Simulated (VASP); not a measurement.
Given:

```yaml
crystal:
  lattice:
    - [-2.88699, 2.88699, 5.29743]
    - [2.88699, -2.88699, 5.29743]
    - [2.88699, 2.88699, -5.29743]
  atoms:
    - { symbol: Ag, position: [0.00000, 0.00000, 0.00000] }
    - { symbol: Ag, position: [0.75000, 0.25000, 0.50000] }
    - { symbol: Ga, position: [0.50000, 0.50000, 0.00000] }
    - { symbol: Ga, position: [0.25000, 0.75000, 0.50000] }
    - { symbol: S, position: [0.37500, 0.41140, 0.53640] }
    - { symbol: S, position: [0.58860, 0.12500, 0.96360] }
    - { symbol: S, position: [0.87500, 0.83860, 0.46360] }
    - { symbol: S, position: [0.16140, 0.62500, 0.03640] }
```

The numbers are results of PBE GGA, VASP's PBE PAW potentials (set 64) (plane waves; VASP), not measurements. Numerical set-up: 400 eV cut-off, Gaussian smearing of 0.050 eV, potentials Ag Ga_d S.

Problem. Give the energies of bands 27 to 40 at the high-symmetry points, in eV from the valence-band maximum.

Solution. 
```json
[
 {"band": "27", "Γ": "-2.87", "X": "-2.67", "P": "-2.75", "N": "-2.74", "M": "-2.93", "S": "-2.78", "R": "-2.66"},
 {"band": "28", "Γ": "-2.75", "X": "-2.67", "P": "-2.75", "N": "-2.62", "M": "-2.93", "S": "-2.60", "R": "-2.66"},
 {"band": "29", "Γ": "-2.38", "X": "-2.26", "P": "-2.18", "N": "-2.54", "M": "-2.48", "S": "-2.45", "R": "-2.36"},
 {"band": "30", "Γ": "-2.19", "X": "-2.26", "P": "-2.18", "N": "-2.40", "M": "-2.48", "S": "-2.27", "R": "-2.36"},
 {"band": "31", "Γ": "-1.73", "X": "-1.33", "P": "-1.26", "N": "-1.96", "M": "-1.30", "S": "-2.02", "R": "-1.54"},
 {"band": "32", "Γ": "-1.73", "X": "-1.33", "P": "-1.26", "N": "-1.48", "M": "-1.30", "S": "-1.62", "R": "-1.54"},
 {"band": "33", "Γ": "-1.62", "X": "-0.74", "P": "-0.83", "N": "-1.40", "M": "-1.08", "S": "-1.38", "R": "-0.81"},
 {"band": "34", "Γ": "-0.26", "X": "-0.74", "P": "-0.83", "N": "-1.39", "M": "-1.08", "S": "-1.34", "R": "-0.81"},
 {"band": "35", "Γ": "-0.26", "X": "-0.45", "P": "-0.58", "N": "-0.70", "M": "-0.80", "S": "-0.59", "R": "-0.53"},
 {"band": "36", "Γ": "0.00", "X": "-0.45", "P": "-0.58", "N": "-0.30", "M": "-0.80", "S": "-0.25", "R": "-0.53"},
 {"band": "37", "Γ": "0.94", "X": "2.24", "P": "2.53", "N": "2.73", "M": "3.04", "S": "2.82", "R": "2.46"},
 {"band": "38", "Γ": "2.88", "X": "2.24", "P": "2.53", "N": "3.27", "M": "3.04", "S": "3.16", "R": "2.46"},
 {"band": "39", "Γ": "3.48", "X": "3.95", "P": "3.63", "N": "4.03", "M": "3.23", "S": "3.38", "R": "4.23"},
 {"band": "40", "Γ": "4.57", "X": "3.95", "P": "3.63", "N": "4.76", "M": "3.23", "S": "4.20", "R": "4.23"}
]
```

The gap is direct, 0.94 eV, from the valence maximum at Γ to the conduction minimum at Γ.

The structure comes from a measured GaAgS2 entry (I-42d) of the Crystallography Open Database, whose conditions weren't checked. It was relaxed first.
